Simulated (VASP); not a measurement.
Given:

```
CELL_PARAMETERS angstrom
      2.73780     0.00000     0.00000
      0.00000     3.87183     0.00000
      0.00000     0.00000    26.07552
ATOMIC_POSITIONS crystal
  Ir 0.00000 0.00000 0.31626
  Ir 0.50000 0.50000 0.36876
  Ir 0.00000 0.00000 0.42125
  Ir 0.50000 0.50000 0.47375
  Ir 0.00000 0.00000 0.52625
  Ir 0.50000 0.50000 0.57875
  Ir 0.00000 0.00000 0.63124
  Ir 0.50000 0.50000 0.68374
```

Level of theory: PBE GGA, VASP's PBE PAW potentials (set 64) (plane waves; VASP). Settings: PREC = Normal, EDIFF = 1E-5, 400 eV cut-off, 10×7×1 Γ-centred mesh, first-order Methfessel-Paxton smearing of 0.10 eV, potentials Ir.

Task: The ions are relaxed. What does this cell relax into?

Result: 
```
CELL_PARAMETERS angstrom
      2.73780     0.00000     0.00000
      0.00000     3.87183     0.00000
      0.00000     0.00000    26.07552
ATOMIC_POSITIONS crystal
  Ir 0.00000 0.00000 0.32148
  Ir 0.50000 0.50000 0.36568
  Ir 0.00000 0.00000 0.42221
  Ir 0.50000 0.50000 0.47479
  Ir 0.00000 0.00000 0.52521
  Ir 0.50000 0.50000 0.57779
  Ir 0.00000 0.00000 0.63432
  Ir 0.50000 0.50000 0.67852
```

Task: How much energy does the relaxation gain?

Result: The energy (σ→0) changes by -35.3 meV/atom, in 7 ionic steps.

The cell is a thin slab with vacuum, built from Ir (fcc): (110) face.
